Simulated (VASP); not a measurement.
VASP runs on BaF2 (space group Fm-3m) share one base input (PBE0 hybrid, plane waves, VASP's PBE PAW potentials (set 64)) and change the settings named in each case.

**INCAR**
```
AEXX=0.25
ALGO=Normal
EDIFF=1E-6
ENCUT=400
GGA=PE
HFRCUT=-1
ISIF=2
ISMEAR=0
ISYM=3
LASPH=.TRUE.
LCHARG=.FALSE.
LHFCALC=.TRUE.
LMAXMIX=4
LREAL=.FALSE.
LWAVE=.FALSE.
NELM=100
PREC=Accurate
PRECFOCK=Fast
SIGMA=0.01
SYSTEM=BaF2
```

### KPOINTS
```
K-points
0
G
  5 5 5
0 0 0
```

### POSCAR
```
BaF2
6.1292320
  0.0000000000   0.5000000000   0.5000000000
  0.5000000000   0.0000000000   0.5000000000
  0.5000000000   0.5000000000   0.0000000000
Ba F
1 2
Cartesian
  0.0000000000   0.0000000000   0.0000000000
  0.2500000000   0.2500000000   0.2500000000
  0.7500000000   0.7500000000   0.7500000000
```

POTCAR, in this order: Ba_sv F (PBE.64 set). Program: vasp_std.

| change | E(σ→0) (eV/atom) | pressure (GPa) |
|---|---|---|
| base run | -7.0418 | -2.41 |
| AEXX removed, HFRCUT removed, ISYM removed, LHFCALC removed, PRECFOCK removed | -5.6973 | ? |
| HFRCUT removed, HFSCREEN = 0.2 | -6.8094 | -2.30 |
| KPOINTS 2×2×2 Γ-centred mesh | -7.0256 | -1.93 |
| KPOINTS 3×3×3 Γ-centred mesh | -7.0453 | -2.22 |
| KPOINTS 4×4×4 Γ-centred mesh | -7.0433 | -2.34 |
| ENCUT = 240 | -7.3266 | -106.48 |

The pressures include the Pulay stress of the finite cutoff, which is not converged at 400 eV and is huge at 240 eV. It pulls them towards negative values, so their sign doesn't tell whether the cell would shrink or expand. Compare them only at equal cutoff.

Task: Some entries are withheld; supply them.

Result: 
- AEXX removed, HFRCUT removed, ISYM removed, LHFCALC removed, PRECFOCK removed, pressure (GPa): -1.52

Energies of different potentials or functionals have different zeros.  Unless said otherwise, spin-orbit coupling is left out, though it shifts the bands of the heavy elements here.

Left out are runs that ran out of time, are held back, or changed the cell or the kind of run, fixed moments of cells without a moment, rows past the twelfth, gaps on odd meshes, pressures of charged cells and columns that move by less than the noise.

The structure comes from a computed database's BaF2 entry; how it stands against other phases isn't given here. The cell was not relaxed at this level, its lattice was scaled by up to 2.5 %.
